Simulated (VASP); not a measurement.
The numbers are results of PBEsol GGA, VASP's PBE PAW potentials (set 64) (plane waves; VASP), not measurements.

Input for VASP

KPOINTS:
```
k-points along high-symmetry lines
12
Line-mode
Reciprocal
  0.000000   0.000000   0.000000 ! GAMMA
  0.000000   0.000000  -0.500000 ! T

  0.000000   0.000000  -0.500000 ! T
 -0.328125   0.328125  -0.500000 ! H_2

 -0.343750   0.328125  -0.187500 ! H_0
  0.000000   0.500000   0.500000 ! L

  0.000000   0.500000   0.500000 ! L
  0.000000   0.000000   0.000000 ! GAMMA

  0.000000   0.000000   0.000000 ! GAMMA
 -0.335937   0.335937   0.000000 ! S_0

 -0.335937   0.328125  -0.343750 ! S_2
 -0.500000   0.000000  -1.000000 ! F

 -0.500000   0.000000  -1.000000 ! F
  0.000000   0.000000   0.000000 ! GAMMA
```

POSCAR:
```
IrRh3
1
    0.0000000000     1.8949839600     1.8949839600
    1.8949839600     0.0000000000     1.8949839600
    7.5767938581     7.5767938581     0.0031419819
Rh Ir
3 1
Direct
  0.9996715985   0.9996715985   0.0002463011
  0.0000000000   1.0000000000   0.2500000000
  0.0003284015   0.0003284015   0.4997536989
  0.0000000000   1.0000000000   0.7500000000
```

INCAR:
```
SYSTEM  =  IrRh3
PREC  =  Accurate; ENCUT  =  400; LREAL  =  F
LASPH  =  T; ICHARG  =  11
EDIFF  =  1E-7; NELM  =  100; ALGO  =  Normal
LMAXMIX  =  6
ISMEAR  =  0; SIGMA  =  0.05
GGA  =  PS
LWAVE  =  F; LCHARG  =  F; LORBIT  =  11
```

POTCAR, in this order: Rh_pv Ir (PBE.64 set). Program: vasp_std. Read from the step before: CHGCAR.

The resulting files:

### OSZICAR
```
       N       E                     dE             d eps       ncg     rms          rms(c)
DAV:   1     0.587627457266E+03    0.58763E+03   -0.28407E+04  5776   0.158E+03
DAV:   2    -0.168618090453E+02   -0.60449E+03   -0.59024E+03  6016   0.530E+02
DAV:   3    -0.358319141691E+02   -0.18970E+02   -0.18545E+02  6256   0.100E+02
DAV:   4    -0.365694007460E+02   -0.73749E+00   -0.65577E+00  6320   0.149E+01
DAV:   5    -0.365825598284E+02   -0.13159E-01   -0.13157E-01  6208   0.248E+00
DAV:   6    -0.365830525394E+02   -0.49271E-03   -0.49271E-03  6816   0.471E-01
DAV:   7    -0.365830643662E+02   -0.11827E-04   -0.11827E-04  6488   0.684E-02
DAV:   8    -0.365830647474E+02   -0.38114E-06   -0.38023E-06  5840   0.120E-02
DAV:   9    -0.365830647622E+02   -0.14841E-07   -0.15030E-07  4320   0.241E-03
   1 F= -.36583065E+02 E0= -.36580293E+02  d E =-.554388E-02
```

### OUTCAR
```
 val. band max:       11.5399688508   @ k =   0.0000   0.1818   0.1818

 cond. band min:      11.5769093444   @ k =  -0.3182   0.0000  -0.6364



 k-point     1 :       0.0000    0.0000    0.0000
  band No.  band energies     occupation
      1     -35.3832      2.00000
      2     -35.1925      2.00000
      3     -34.8231      2.00000
      4     -34.8231      2.00000
      5     -34.8134      2.00000
      6     -34.8128      2.00000
      7     -34.8128      2.00000
      8     -34.6833      2.00000
      9     -34.6833      2.00000
     10       1.9833      2.00000
     11       4.2854      2.00000
     12       5.1713      2.00000
     13       5.2999      2.00000
     14       7.9058      2.00000
     15       7.9819      2.00000
     16       7.9819      2.00000
     17       8.1054      2.00000
     18       8.3566      2.00000
     19       8.3566      2.00000
     20       8.4266      2.00000
     21       8.7690      2.00000
     22       8.7690      2.00000
     23       8.7986      2.00000
     24       8.7986      2.00000
     25      10.6248      2.00000
     26      10.6248      2.00000
     27      10.6886      2.00000
     28      10.6886      2.00000
     29      10.8984      2.00000
     30      10.8984      2.00000
     31      11.9695      0.00000
     32      12.3845      0.00000

 k-point     2 :       0.0000    0.0000   -0.0455
  band No.  band energies     occupation
      1     -35.3832      2.00000
      2     -35.1923      2.00000
      3     -34.8231      2.00000
      4     -34.8231      2.00000
      5     -34.8134      2.00000
      6     -34.8126      2.00000
      7     -34.8126      2.00000
      8     -34.6832      2.00000
      9     -34.6832      2.00000
     10       1.9854      2.00000
     11       4.2820      2.00000
     12       5.1481      2.00000
     13       5.3183      2.00000
     14       7.8908      2.00000
     15       7.9827      2.00000
     16       7.9827      2.00000
     17       8.1363      2.00000
...
```

IrRh3 is a metal here: the "val. band max" and "cond. band min" in OUTCAR are only the levels just below and above this run's Fermi level, not the edges of a gap. That Fermi level and the occupations come from filling the bands at the k-points along the lines alone, so the metal's true Fermi level has to be taken from the run before, on a regular mesh. The density is held fixed in this step, so its total energy and stress have no physical meaning. Unless said otherwise, spin-orbit coupling is left out, though it shifts the bands of the heavy elements here.

The structure was generated: IrRh3 was put into an ordered model structure (R-3m), which need not be its known phase. It was relaxed first.
